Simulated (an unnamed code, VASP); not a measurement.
# Cross-check of AlVGa (AlVGa in the AlB2 type) between VASP and the unnamed code, part 2 of 2

Aim: how closely do two programs agree when they are given the same cell, functional and k mesh? The cell is generated by rule, not measured, and may not be a known phase. The cell is taken from a series of runs on this material, whose earlier steps may have relaxed, scaled, displaced or heated it; both programs get it as it stands.

VASP 6.6.1 and the unnamed code.

So far: Set-up; VASP: relaxation of cell and atoms, PBE, pair 1; the unnamed code: relaxation of cell and atoms, PBE, pair 1; Side by side.

## Step 5: VASP: relaxation of cell and atoms, PBE, pair 2

Level of this step: PBE, no spin polarisation; plane waves and PAW (V_sv, Al, Ga_d); invented cell (VASP).

The relaxed volume is the usual yardstick between codes: in a stiff, nearly cubic crystal its relative difference is about their pressure difference at one cell divided by the bulk modulus.

Input file INCAR:

```
SYSTEM = AlVGa
PREC = Accurate
ENCUT = 500
EDIFF = 1E-07
NELM = 120
ISMEAR = 1
SIGMA = 0.2
LREAL = .FALSE.
ALGO = Normal
GGA = PE
NBANDS = 20
LASPH = .TRUE.
LORBIT = 11
LWAVE = .FALSE.
LCHARG = .FALSE.
ISIF = 3
IBRION = 2
NSW = 80
EDIFFG = -0.005
GGA_COMPAT = .FALSE.
NELMIN = 4
KPAR = 2
```

Input file POSCAR:

```
AlVGa
1.0
    4.3639190000      0.0000000000      0.0000000000
   -2.1819590000      3.7792650000      0.0000000000
    0.0000000000      0.0000000000      2.6731400000
V Al Ga
1 1 1
Direct
    0.0000000000      0.0000000000      0.0000000000
    0.3333333333      0.6666666667      0.5000000000
    0.6666666667      0.3333333333      0.5000000000
```

Input file KPOINTS:

```
Automatic mesh
0
Gamma
9 9 12
0 0 0
```

Potentials, in the order of the species: V_sv, Al and Ga_d (PBE family, release 64).

Run with:

```sh
$ mpirun -np 2 vasp_std
```

Numbers of over 12 decimals in the logs are rounded to 6 here.

The program printed:

```text
[... set-up lines as in an earlier step ...]
 entering main loop
       N       E                     dE             d eps       ncg     rms          rms(c)
DAV:   1     0.220172119586E+03    0.22017E+03   -0.13771E+04  3436   0.206E+03
DAV:   2    -0.372700975234E+01   -0.22390E+03   -0.21838E+03  3416   0.472E+02
DAV:   3    -0.178211015536E+02   -0.14094E+02   -0.13729E+02  3856   0.112E+02
DAV:   4    -0.181447699178E+02   -0.32367E+00   -0.32022E+00  4100   0.174E+01
[...]
DAV:  13    -0.158542785781E+02    0.99113E-06   -0.31070E-06  3704   0.166E-02    0.450E-03
DAV:  14    -0.158542782202E+02    0.35790E-06   -0.38772E-07  3780   0.683E-03    0.163E-03
DAV:  15    -0.158542782476E+02   -0.27407E-07   -0.20703E-08  1912   0.130E-03
   1 F= -.15854278E+02 E0= -.15855604E+02  d E =-.158543E+02
[...]
N       E                     dE             d eps       ncg     rms          rms(c)
DAV:   1    -0.158548068238E+02   -0.52860E-03   -0.70160E-03  3776   0.116E+00    0.209E-01
[...]
DAV:   5    -0.158542800627E+02    0.32015E-05   -0.47050E-06  4120   0.281E-02    0.555E-03
DAV:   6    -0.158542797347E+02    0.32805E-06   -0.11403E-06  4040   0.116E-02    0.148E-03
DAV:   7    -0.158542796555E+02    0.79131E-07   -0.10835E-07  2216   0.367E-03
   2 F= -.15854280E+02 E0= -.15855596E+02  d E =-.140795E-05
 trial-energy change:   -0.000001  1 .order   -0.000003   -0.000021    0.000014
 step:   0.5152(harm=  0.5899)  dis= 0.00000  next Energy=   -15.854283 (dE=-0.510E-05)
[...]
N       E                     dE             d eps       ncg     rms          rms(c)
DAV:   1    -0.158544061639E+02   -0.12643E-03   -0.16488E-03  3772   0.563E-01    0.101E-01
DAV:   2    -0.158544282162E+02   -0.22052E-04   -0.12669E-03  3636   0.338E-01    0.969E-02
DAV:   3    -0.158542883370E+02    0.13988E-03   -0.41247E-04  3652   0.184E-01    0.161E-02
DAV:   4    -0.158542835470E+02    0.47900E-05   -0.13585E-05  3748   0.363E-02    0.510E-03
DAV:   5    -0.158542832567E+02    0.29035E-06   -0.11085E-06  4008   0.137E-02    0.271E-03
DAV:   6    -0.158542832926E+02   -0.35954E-07   -0.26881E-07  3136   0.565E-03
   3 F= -.15854283E+02 E0= -.15855603E+02  d E =-.504503E-05
[...]
reached required accuracy - stopping structural energy minimisation
```

Hardware: 2 MPI ranks of AMD EPYC 9R45 (Zen 5), shared host.

From OUTCAR (step 5):

```text
  Total        0.0025735      0.0025735      0.0014150      0.0000000     -0.0000000     -0.0000000
  in kB        0.0934778      0.0934778      0.0513977      0.0000000     -0.0000000     -0.0000000
  external PRESSURE =       0.0794511 kB  Pullay stress =       0.0000000 kB

 POSITION                                       TOTAL-FORCE (eV/Angst)
 -----------------------------------------------------------------------------------
      0.00000      0.00000      2.67361        -0.000000     -0.000000      0.000000
      0.00000      2.51994      1.33680         0.000000      0.000000     -0.000000
      2.18233      1.25997      1.33680         0.000000      0.000000     -0.000000
 -----------------------------------------------------------------------------------
    total drift:                                0.000002     -0.000001      0.000000

  FREE ENERGIE OF THE ION-ELECTRON SYSTEM (eV)
  ---------------------------------------------------
  free  energy   TOTEN  =       -15.8542832926 eV

  energy  without entropy=      -15.8582435224  energy(sigma->0) =      -15.85560337

[... 2 parts as in an earlier step ...]

[... 2 further parts left out ...]
[key lines of the parts left out:]
E-fermi :   8.6124
```

## Step 6: unnamed code: relaxation of cell and atoms, PBE, pair 2

The same cell, functional, mesh and smearing now go to the unnamed code, which takes its cutoff from its data sets.

The cell is taken from a series of runs on this material, whose earlier steps may have relaxed, scaled, displaced or heated it; both programs get it as it stands.

Input file input.yaml:

```yaml
crystal:
  lattice:
    - [4.3639187902, 0.0, 0.0]
    - [-2.1819593951, 3.7792645324, 0.0]
    - [0.0, 0.0, 2.6731399469]
  atoms:
    - { symbol: V, position: [0.0, 0.0, 0.0] }
    - { symbol: Al, position: [0.3333333333, 0.6666666667, 0.5] }
    - { symbol: Ga, position: [0.6666666667, 0.3333333333, 0.5] }
kpoints:
  mp_grid: { grid: [9, 9, 12] }
hamiltonian:
  xc: pbe
  pseudopotentials: { kind: paw, paw: { folder: soft_1 } }
scf:
  occupations: { method: methfessel_paxton, width: 0.2 }
output:
  forces: true
  stress: true
  eigenvalues: true
relax:
  adjacent_minimum: "off"
  f_tol: 0.001
  max_steps: 60
  cell: { stress_tol: 0.01 }
```

Run with:

```sh
$ dft run input.yaml --threads 4 --pin off --max-ram 12288MiB --backend cpu --events-out ev --progress --plain --runs-dir out
```

The program printed:

```text
[...]
Crystal: 3 atoms, lattice volume = 44.087 Å³
Basis set: ecut = 420 eV, 903 PW (Γ), exchange–correlation on 60×60×36 points (8 copies of the dense FFT grid, shifted against one another)
Bands: 19, of which v1, the nominal top of the filled ones, is band 15 counted from 1 (14 counted from 0)
Symmetry: 12 space group operations
[...]
k-points: 84 of 972 (time reversal used)
[...]
k-point 83: bands = [... 11 lower, 9.4839, 9.8921, 10.9277, 12.6182, 13.5868, 13.6707, 13.8505, 14.6456]
--- Relaxed structure (3 steps of the walk, 3 accepted, 1 SCFs on fresh bases) ---
[...]
cell:  # Å, volume = 44.0823 Å³
    - [4.364348, 0.0, 0.0]
    - [-2.182174, 3.779636, 0.0]
    - [0.0, 0.0, 2.672357]
  atoms:
    - { symbol: V, position: [0, 0, 0.0] }
    - { symbol: Al, position: [0.333333, 0.666667, 0.5] }
    - { symbol: Ga, position: [0.666667, 0.333333, 0.5] }
[key lines of the parts left out:]
SCF converged after 7 iterations
Free energy (F): -7233.146410 eV
Fermi energy:    12.470029 eV
P = ⅓ Tr σ = -0.0015 GPa (-0.015 kbar)
```

Elapsed: 6.1 s, on 4 threads of AMD EPYC 7B13 (Zen 3), shared host; peak memory 0.51 GiB.

## Step 7: Differences

The two programs side by side:

```
                                         quantity  unnamed  VASP  difference
                                      volume (Å³)   44.08  44.11     -0.06 %
edge a after relaxation, in the typed setting (Å)   4.364  4.365     -0.01 %
edge c after relaxation, in the typed setting (Å)   2.672  2.674     -0.04 %
```

## Step 8: unnamed code: zone-centre phonons, PBE

Second derivatives magnify differences that forces hide, and they need a tight electronic threshold.

The cell is taken from a series of runs on this material, whose earlier steps may have relaxed, scaled, displaced or heated it; both programs get it as it stands.

Input file input.yaml:

```yaml
crystal:
  lattice:
    - [4.3643482804, 0.0, 0.0]
    - [-2.1821741402, 3.7796364818, 0.0]
    - [0.0, 0.0, 2.6723567661]
  atoms:
    - { symbol: V, position: [0.0, 0.0, 0.0] }
    - { symbol: Al, position: [0.3333333333, 0.6666666667, 0.5] }
    - { symbol: Ga, position: [0.6666666667, 0.3333333333, 0.5] }
kpoints:
  mp_grid: { grid: [4, 4, 6] }
hamiltonian:
  xc: pbe
  pseudopotentials: { kind: paw, paw: { folder: soft_1 } }
scf:
  occupations: { method: methfessel_paxton, width: 0.2 }
output:
  eigenvalues: true
phonons:
  method: dfpt
  qmesh: [2, 2, 2]
  temperatures: { t_max: 1000, t_step: 50 }
  qpath:
    path:
      - [[0.0, 0.0, 0.0], [0.5, 0.0, 0.0], [0.33333333, 0.33333333, 0.0], [0.0, 0.0, 0.0], [0.0, 0.0, 0.5], [0.5, 0.0, 0.5], [0.33333333, 0.33333333, 0.5], [0.0, 0.0, 0.5]]
      - [[0.5, 0.0, 0.5], [0.5, 0.0, 0.0]]
      - [[0.33333333, 0.33333333, 0.5], [0.33333333, 0.33333333, 0.0]]
    npoints: 10
```

The program printed:

```text
[...]
Crystal: 3 atoms, lattice volume = 44.082 Å³
Basis set: ecut = 420 eV, 903 PW (Γ), exchange–correlation on 60×60×36 points (8 copies of the dense FFT grid, shifted against one another)
Bands: 19, of which v1, the nominal top of the filled ones, is band 15 counted from 1 (14 counted from 0)
Symmetry: 12 space group operations
k-points: 16 of 96 (time reversal used)
[...]
largest difference from the sums on the solved wave vectors: F 5.49e-2 eV, S 8.63e-5 and C_V 3.14e-5 eV/K
  zero-point energy: 0.113684 eV/cell   skipped modes (ω ≤ 0): 11, of them read as no rigid motion or as one in doubt: 8 (9.766e-3 modes/cell left out, lowest -18.40 cm⁻¹)   left out of the sums: 1.14e-3 of the cell's modes: C_V's classical limit lies that fraction below 3 k_B per atom; for a crystal, a wire or a layer, F and S can be off by more, and a phonons.interpolated_qmesh denser along its periods is the remedy for the sampling
[key lines of the parts left out:]
SCF converged after 11 iterations
Free energy (F): -7233.187201 eV
Fermi energy:    12.409374 eV
```

It took 18 s on 4 threads of AMD EPYC 7B13 (Zen 3), shared host; peak memory 0.55 GiB.

## Step 9: VASP: zone-centre phonons, PBE

The same cell, functional, mesh and smearing now go to VASP, with its own data sets.

Input file INCAR:

```
SYSTEM = AlVGa
PREC = Accurate
ENCUT = 500
EDIFF = 1E-08
NELM = 120
ISMEAR = 1
SIGMA = 0.2
LREAL = .FALSE.
ALGO = Normal
GGA = PE
NBANDS = 20
LASPH = .TRUE.
LORBIT = 11
LWAVE = .FALSE.
LCHARG = .FALSE.
ISIF = 2
IBRION = 8
GGA_COMPAT = .FALSE.
KPAR = 2
```

Input file POSCAR:

```
AlVGa
1.0
    4.3643482804      0.0000000000      0.0000000000
   -2.1821741402      3.7796364818      0.0000000000
    0.0000000000      0.0000000000      2.6723567661
V Al Ga
1 1 1
Direct
    0.0000000000      0.0000000000      0.0000000000
    0.3333333333      0.6666666667      0.5000000000
    0.6666666667      0.3333333333      0.5000000000
```

Input file KPOINTS:

```
Automatic mesh
0
Gamma
4 4 6
0 0 0
```

Run with:

```sh
$ mpirun -np 2 vasp_std
```

The program printed:

```text
[... set-up lines as in an earlier step ...]
 entering main loop
       N       E                     dE             d eps       ncg     rms          rms(c)
DAV:   1     0.215210546942E+03    0.21521E+03   -0.13912E+04   656   0.204E+03
DAV:   2    -0.416449252605E+01   -0.21938E+03   -0.21369E+03   660   0.475E+02
DAV:   3    -0.178991797023E+02   -0.13735E+02   -0.13403E+02   748   0.110E+02
DAV:   4    -0.181723929929E+02   -0.27321E+00   -0.27201E+00   820   0.162E+01
[...]
DAV:  14    -0.158950809983E+02    0.32113E-06   -0.25364E-07   816   0.414E-03    0.136E-03
DAV:  15    -0.158950809216E+02    0.76750E-07   -0.61287E-08   728   0.254E-03    0.417E-04
DAV:  16    -0.158950809261E+02   -0.45129E-08   -0.35072E-09   364   0.644E-04
   1 F= -.15895081E+02 E0= -.15894532E+02  d E =-.164536E-02
 Linear response reoptimize wavefunctions to high precision
DAV:   1    -0.158950809263E+02   -0.16371E-09   -0.82018E-10   412   0.232E-04
DAV:   2    -0.158950809263E+02   -0.47294E-10   -0.78082E-11   348   0.900E-05
 Linear response DOF=           6
 Linear response progress:
[...]
RMM:  14    -0.169701559187E+00   -0.79315E-07    0.52850E-08  3374   0.978E-05    0.394E-06
RMM:  15    -0.169701503145E+00    0.56042E-07    0.16110E-08  3359   0.554E-05    0.107E-06
RMM:  16    -0.169701511293E+00   -0.81478E-08   -0.78071E-09  3348   0.315E-05    0.149E-06
 first order change of Fermi-energy   0.10619E-03
 force on displaced ion       3 direction 1 :  -7.923  -0.000   0.000
 Linear response progress:
  Degree of freedom:   6/  6
       N       E                     dE             d eps       ncg     rms          rms(c)
RMM:   1    -0.155537682671E+00   -0.15554E+00    0.18734E-01   852   0.881E+00
RMM:   2    -0.155226669402E+00    0.31101E-03   -0.18802E-02  1243   0.977E-01    0.389E-02
RMM:   3    -0.155282703546E+00   -0.56034E-04   -0.31501E-03  1305   0.322E-01    0.242E-02
RMM:   4    -0.155213662185E+00    0.69041E-04   -0.31957E-04  1326   0.894E-02    0.594E-03
[...]
RMM:  10    -0.155214860129E+00    0.15606E-06   -0.49471E-08  1405   0.493E-04    0.195E-05
RMM:  11    -0.155214833561E+00    0.26568E-07   -0.22330E-08  1469   0.269E-04    0.575E-06
RMM:  12    -0.155214839269E+00   -0.57080E-08   -0.14218E-08  1511   0.145E-04    0.315E-06
 first order change of Fermi-energy  -0.22699E-03
 force on displaced ion       3 direction 3 :  -0.000   0.000  -1.022
 Linear response finished
```

Hardware: 2 MPI ranks of AMD EPYC 9R45 (Zen 5), shared host.

Parts of OUTCAR (step 9):

```text
  Total        0.1235741      0.1235741     -0.0960005     -0.0000000      0.0000000      0.0000000
  in kB        4.4913233      4.4913233     -3.4891564     -0.0000000      0.0000000      0.0000000
  external PRESSURE =       1.8311634 kB  Pullay stress =       0.0000000 kB

 POSITION                                       TOTAL-FORCE (eV/Angst)
 -----------------------------------------------------------------------------------
      0.00000      0.00000      0.00000         0.000000     -0.000000      0.000000
     -0.00000      2.51976      1.33618         0.000000      0.000000      0.000000
      2.18217      1.25988      1.33618        -0.000000     -0.000000      0.000000
 -----------------------------------------------------------------------------------
    total drift:                                0.000001     -0.000001      0.000000

[... 2 further parts left out ...]
```

## Step 10: Differences

What differs besides the data sets and the points named for the pairs above, as far as they apply: VASP's run holds the zone centre alone. Total energies have different zeros and are not compared.

The two programs side by side:

```
                  quantity  unnamed  VASP  difference
     optical mode 1 (cm⁻¹)    70.4   70.5     -0.16 %
optical mode 2 to 3 (cm⁻¹)   182.4  182.7     -0.14 %
     optical mode 4 (cm⁻¹)   197.2  197.3     -0.05 %
optical mode 5 to 6 (cm⁻¹)   325.1  325.4     -0.10 %
```

Modes are paired by rising frequency, not by their patterns, so a pair may set unlike modes beside each other; they are those without the splitting of longitudinal modes.

## Step 11: What came out

```yaml
difference_in_volume_relaxation_of_cell_and_atoms_pbe_pair_1: -0.094 %
difference_in_volume_relaxation_of_cell_and_atoms_pbe_pair_2: -0.061 %
r_m_s_difference_of_the_optical_zone_centre_modes_each_program_s_sorted_by_frequency_zone_centre_phonons_pbe: 0.25 cm⁻¹
```

The difference in volume is -0.094 % (relaxation of cell and atoms, PBE, pair 1), within the 1.2 % picked in this series as the mark of a large difference, as far as the stopping tolerances let one tell. 1 further pair of this series is not shown here. How closely two codes agree says nothing of how well the functional describes the real material.

[Lines on the potential files, build, host, timing and source positions are cut from VASP's logs without a mark.]

[Logs are printed without paths, hosts, clocks, repeated set-up lines and the standing remarks that a program may print on its own settings, such as how far it seeks lower states.]

[Hosts, paths, dates, database ids (printed as entryN), source tags and the programs' standing remarks are cut or masked in the printed files.]

[VASP runs that did not converge can be left out without a line of their own.]
